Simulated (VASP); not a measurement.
All values below come from PBE GGA, VASP's PBE PAW potentials (set 64) (plane waves; VASP).

VASP input:

POSCAR:
```
RuSi
1.0
  4.6136884464   0.0000000000   0.0000000000
  0.0000000000   4.6136884464   0.0000000000
  0.0000000000   0.0000000000   4.6136884464
Si Ru
4 4
Direct
  0.1597039374   0.3402960626   0.6597039374
  0.6597039374   0.1597039374   0.3402960626
  0.8402960626   0.8402960626   0.8402960626
  0.3402960626   0.6597039374   0.1597039374
  0.8643577089   0.6356422911   0.3643577089
  0.3643577089   0.8643577089   0.6356422911
  0.1356422911   0.1356422911   0.1356422911
  0.6356422911   0.3643577089   0.8643577089
```

### KPOINTS
```
Automatic mesh
0
Gamma
5 5 5
0 0 0
```

### INCAR
```
SYSTEM = RuSi
PREC = Accurate
ENCUT = 500
EDIFF = 1E-6
NELM = 100
ALGO = Normal
LREAL = .FALSE.
LASPH = .TRUE.
ISMEAR = 0
SIGMA = 0.05
GGA = PE
LMAXMIX = 4
LWAVE = .FALSE.
LCHARG = .FALSE.
IBRION = 2
ISIF = 3
NSW = 40
EDIFFG = -0.02
PSTRESS = 200
```

POTCAR, in this order: Si Ru_pv (PBE.64 set). Program: vasp_std.

The resulting files:

File OSZICAR:
```
       N       E                     dE             d eps       ncg     rms          rms(c)
DAV:   1     0.740738632756E+03    0.74074E+03   -0.40162E+04   962   0.167E+03
DAV:   2    -0.302998939363E+02   -0.77104E+03   -0.75577E+03   978   0.496E+02
DAV:   3    -0.655797376491E+02   -0.35280E+02   -0.34784E+02  1139   0.969E+01
DAV:   4    -0.662462503174E+02   -0.66651E+00   -0.66483E+00  1132   0.128E+01
DAV:   5    -0.662588903134E+02   -0.12640E-01   -0.12636E-01  1249   0.175E+00    0.372E+01
DAV:   6    -0.636780920626E+02    0.25808E+01   -0.20114E+01  1080   0.260E+01    0.896E+00
DAV:   7    -0.633215036013E+02    0.35659E+00   -0.24934E+00  1070   0.890E+00    0.843E+00
DAV:   8    -0.632238790446E+02    0.97625E-01   -0.34567E-01  1041   0.337E+00    0.756E-01
DAV:   9    -0.632223470355E+02    0.15320E-02   -0.14971E-02  1190   0.615E-01    0.475E-01
DAV:  10    -0.632218796374E+02    0.46740E-03   -0.26451E-03  1081   0.325E-01    0.121E-01
DAV:  11    -0.632218474525E+02    0.32185E-04   -0.26388E-04  1094   0.970E-02    0.559E-02
DAV:  12    -0.632218498298E+02   -0.23773E-05   -0.12802E-05  1097   0.213E-02    0.124E-02
DAV:  13    -0.632218463715E+02    0.34583E-05   -0.21105E-06   625   0.916E-03    0.404E-03
DAV:  14    -0.632218461166E+02    0.25488E-06   -0.33530E-07   551   0.339E-03
   1 F= -.50962588E+02 E0= -.50962585E+02  d E =-.509626E+02
```

OUTCAR:
```
------------------------ aborting loop because EDIFF is reached ----------------------------------------
  FORCE on cell =-STRESS in cart. coord.  units (eV):
  Direction    XX          YY          ZZ          XY          YZ          ZX
  --------------------------------------------------------------------------------------
  Total       12.2608880     12.2608880     12.2608880      0.0000000      0.0000000     -0.0000000
  in kB      200.0265831    200.0265831    200.0265831      0.0000000      0.0000000     -0.0000000
  external PRESSURE =       0.0265831 kB  Pullay stress =     200.0000000 kB
  volume of cell :       98.21
      direct lattice vectors                 reciprocal lattice vectors
     4.613688446  0.000000000  0.000000000     0.216746322  0.000000000  0.000000000
     0.000000000  4.613688446  0.000000000     0.000000000  0.216746322  0.000000000
     0.000000000  0.000000000  4.613688446     0.000000000  0.000000000  0.216746322
 POSITION                                       TOTAL-FORCE (eV/Angst)
 -----------------------------------------------------------------------------------
      0.73682      1.57002      3.04367        -0.000289      0.000289     -0.000289
      3.04367      0.73682      1.57002        -0.000289     -0.000289      0.000289
      3.87686      3.87686      3.87686         0.000289      0.000289      0.000289
      1.57002      3.04367      0.73682         0.000289     -0.000289     -0.000289
      3.98788      2.93266      1.68103        -0.000434      0.000434     -0.000434
      1.68103      3.98788      2.93266        -0.000434     -0.000434      0.000434
      0.62581      0.62581      0.62581         0.000434      0.000434      0.000434
      2.93266      1.68103      3.98788         0.000434     -0.000434     -0.000434
 -----------------------------------------------------------------------------------
    total drift:                               -0.000000     -0.000000     -0.000000
  FREE ENERGIE OF THE ION-ELECTRON SYSTEM (eV)
  ---------------------------------------------------
  free  energy   TOTEN  =       -63.2218461166 eV

  energy  without entropy=      -63.2218405415  energy(sigma->0) =      -63.22184333
  enthalpy is  TOTEN    =       -50.9625875366 eV   P V=       12.2592585800

 reached required accuracy - stopping structural energy minimisation
```
(Selected blocks of OUTCAR.)

The compound is RuSi in the B20 structure. It was relaxed first under an external pressure of 20 GPa.
